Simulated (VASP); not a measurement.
The system is ZrNbO4.

```
CELL_PARAMETERS angstrom
3.20800 0.00000 0.00000
0.00000 3.20800 0.00000
0.00000 0.00000 5.45478
ATOMIC_POSITIONS crystal
Zr 0.50000 0.50000 0.50000
Nb 0.00000 0.00000 0.00000
O 0.00000 0.00000 0.60533
O 0.50000 0.50000 0.10567
O 0.50000 0.50000 0.89433
O 0.00000 0.00000 0.39467
```

The cell was built by a generator and needn't be a form met in nature.

* Program: VASP 6.6.1
* Task: relaxation of cell and atoms
* Functional: PBE
* Potentials or basis: VASP PAW PBE potentials, release 64 (Zr_sv, Nb_sv, O)
* Cutoff: 520 eV
* k mesh: 4 × 4 × 3
* Occupations: gaussian, width 0.15 eV
* Spin: no spin polarisation

At the start: pressure 77.4 GPa; volume 9.36 Å³/atom.

Task: Where does the relaxation end?

Result: Over 20 steps the energy falls by 3137.7 meV/atom and the volume is 9.35 Å³/atom (-0.1 %); space group P4/mmm (No. 123, to 0.05 Å).

The path:
```
step  energy change (eV)  largest force (eV/Å)  pressure (GPa)  volume (Å³)
   1              0.0000               20.6525           77.45        56.14
   2            125.0374               24.0266           35.90        98.72
   3             -6.9637                3.4847           -3.13        88.80
   4             -8.8499                3.2863           -5.24        83.79
   5            -14.5284                4.4169           -2.73        69.29
   6            -15.0307                0.2579           12.72        62.55
   7            -15.4131                3.1807            2.37        65.86
   8            -15.5610                2.6052            3.96        65.06
   9            -16.3570                2.5137          -40.67        68.72
  10            -16.8772                2.1757          -29.72        67.43
  11            -18.6192                1.2069            0.10        55.60
  12            -18.6587                1.3999           -5.55        56.78
  13            -18.7094                1.4109            7.22        55.22
  14            -18.8190                0.3880            0.90        55.92
  15            -18.8193                0.4237            0.88        55.91
  16            -18.8189                0.4684            1.27        55.88
  17            -18.8256                0.1010           -0.08        56.15
  18            -18.8260                0.0827           -0.20        56.10
  19            -18.8260                0.0885            0.05        56.09
  20            -18.8262                0.0688            0.01        56.10
```

Final structure:
```
Zr Nb O
1.0
     2.90559    0.00000    0.00000
     0.00000    2.90559    0.00000
     0.00000    0.00000    6.64471
Zr Nb O
1 1 4
Direct
  0.50000 0.50000 0.50000
  0.00000 0.00000 0.00000
  0.00000 0.00000 0.66261
  0.50000 0.50000 0.15679
  0.50000 0.50000 0.84321
  0.00000 0.00000 0.33739
```

Caveat: the k mesh is coarse (spacing up to 0.49 Å⁻¹), so the values aren't converged; the standard files for N, O and F lose accuracy on very short bonds; an odd number of electrons without spin polarisation forces a metal; a magnetic or distorted state may lie lower.

Cost: the PBE cell relaxation behind this (6 atoms in its input) needed 4.2 min on one MPI rank of Intel Xeon Platinum 8488C (Sapphire Rapids). The command was `mpirun -np 1 vasp_std > vasp.out`. The host was shared with other jobs.
